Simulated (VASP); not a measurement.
Method: LDA (Ceperley-Alder, Perdew-Zunger), VASP's LDA PAW potentials (set 64) (plane waves; VASP).

The input files of a VASP run:

**INCAR**
```
ALGO = Normal
EDIFF = 1E-7
ENCUT = 400
ICHARG = 11
ISMEAR = 0
LASPH = .TRUE.
LCHARG = .FALSE.
LMAXMIX = 4
LORBIT = 11
LREAL = .FALSE.
LWAVE = .FALSE.
NELM = 100
PREC = Accurate
SIGMA = 0.05
SYSTEM = CdI2
```

File POSCAR:
```
CdI2
4.1666990
  0.5000000210  -0.8660255057   0.0000000000
  0.5000000210   0.8660255057   0.0000000000
  0.0000000000   0.0000000000   1.5942342026
Cd I
1 2
Cart
  0.0000000000   0.0000000000   0.0000000000
  0.5000000210   0.2886757459   0.4060756807
  0.5000000210  -0.2886757459   1.1881585219
```

### KPOINTS
```
k-points along high-symmetry lines
10
Line-mode
Reciprocal
  0.000000   0.000000   0.000000 ! GAMMA
  0.500000  -0.000000   0.000000 ! M

  0.500000  -0.000000   0.000000 ! M
  0.333333   0.333333   0.000000 ! K

  0.333333   0.333333   0.000000 ! K
  0.000000   0.000000   0.000000 ! GAMMA

  0.000000   0.000000   0.000000 ! GAMMA
  0.000000   0.000000   0.500000 ! A

  0.000000   0.000000   0.500000 ! A
  0.500000  -0.000000   0.500000 ! L

  0.500000  -0.000000   0.500000 ! L
  0.333333   0.333333   0.500000 ! H

  0.333333   0.333333   0.500000 ! H
  0.000000   0.000000   0.500000 ! A

  0.500000  -0.000000   0.500000 ! L
  0.500000  -0.000000   0.000000 ! M

  0.333333   0.333333   0.500000 ! H
  0.333333   0.333333   0.000000 ! K
```

POTCAR, in this order: Cd I (LDA.64 set). Program: vasp_std. Read from the step before: CHGCAR.

What VASP printed:

OSZICAR:
```
       N       E                     dE             d eps       ncg     rms          rms(c)
DAV:   1     0.143686546648E+03    0.14369E+03   -0.10330E+04  3092   0.106E+03
DAV:   2     0.979124082078E+00   -0.14271E+03   -0.14002E+03  3831   0.265E+02
DAV:   3    -0.641440254184E+01   -0.73935E+01   -0.73826E+01  3552   0.620E+01
DAV:   4    -0.652236087398E+01   -0.10796E+00   -0.10795E+00  4603   0.690E+00
DAV:   5    -0.652280071216E+01   -0.43984E-03   -0.43983E-03  3856   0.426E-01
DAV:   6    -0.652280890342E+01   -0.81913E-05   -0.81914E-05  4519   0.437E-02
DAV:   7    -0.652280902697E+01   -0.12355E-06   -0.12354E-06  3903   0.297E-03
DAV:   8    -0.652280903332E+01   -0.63501E-08   -0.63650E-08  3117   0.397E-04
   1 F= -.65228090E+01 E0= -.65228090E+01  d E =-.214048E-16
```

OUTCAR:
```
 val. band max:        2.5565701061   @ k =   0.0000   0.0000   0.5000

 cond. band min:       4.7734983602   @ k =   0.5000   0.0000   0.3889



 k-point     1 :       0.0000    0.0000    0.0000
  band No.  band energies     occupation
      1      -9.9490      2.00000
      2      -9.0799      2.00000
      3      -5.1955      2.00000
      4      -5.1955      2.00000
      5      -5.0697      2.00000
      6      -4.9585      2.00000
      7      -4.9585      2.00000
      8      -1.6158      2.00000
      9       2.1982      2.00000
     10       2.1982      2.00000
     11       2.3481      2.00000
     12       2.3481      2.00000
     13       2.4494      2.00000
     14       4.9337      0.00000
     15       6.7645      0.00000
     16       8.7722      0.00000
     17       8.7722      0.00000

 k-point     2 :       0.0556    0.0000    0.0000
  band No.  band energies     occupation
      1      -9.9311      2.00000
      2      -9.0776      2.00000
      3      -5.1923      2.00000
      4      -5.1865      2.00000
      5      -5.0654      2.00000
      6      -4.9596      2.00000
      7      -4.9582      2.00000
      8      -1.5978      2.00000
      9       1.9348      2.00000
     10       2.0834      2.00000
     11       2.2449      2.00000
     12       2.4176      2.00000
     13       2.4967      2.00000
     14       5.1132      0.00000
     15       6.9139      0.00000
     16       8.5950      0.00000
     17       8.8211      0.00000

 k-point     3 :       0.1111    0.0000    0.0000
  band No.  band energies     occupation
      1      -9.8784      2.00000
      2      -9.0712      2.00000
      3      -5.1840      2.00000
      4      -5.1610      2.00000
      5      -5.0527      2.00000
      6      -4.9627      2.00000
      7      -4.9570      2.00000
      8      -1.5458      2.00000
      9       1.4240      2.00000
     10       1.8851      2.00000
     11       1.9526      2.00000
     12       2.4875      2.00000
...
```

The density is held fixed in this step, so its total energy and stress have no physical meaning. Unless said otherwise, spin-orbit coupling is left out, though it shifts the bands of the heavy elements here.

The compound is CdI2 in the 1T layered structure. It was relaxed first, which changed the volume by -6 %.
